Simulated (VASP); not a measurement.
A 71-atom supercell of SiC (4h) holds C vacancy in charge state -2. It is relaxed twice, with the total moment held at 0 and at 2 μB. Method: PBE GGA, VASP's PBE PAW potentials (set 64) (plane waves; VASP). Run with PREC = Normal, LREAL = Auto, ISYM = 0, NELECT = 286.0, EDIFF = 1E-5, 400 eV cut-off, 1×1×1 Γ-centred mesh, Gaussian smearing of 0.050 eV, potentials Si C.

The cell is charged, with a uniform compensating background. The supercell is sampled at Γ alone, which is coarse: total energies, pressure and levels can be off, energies of defects by several tenths of an eV.

### Question
Which spin state lies lower, and by how much?

### Answer
The state with 0 μB lies lower, by 0.45 eV.

The cell is a supercell with a defect, built from SiC (4h).
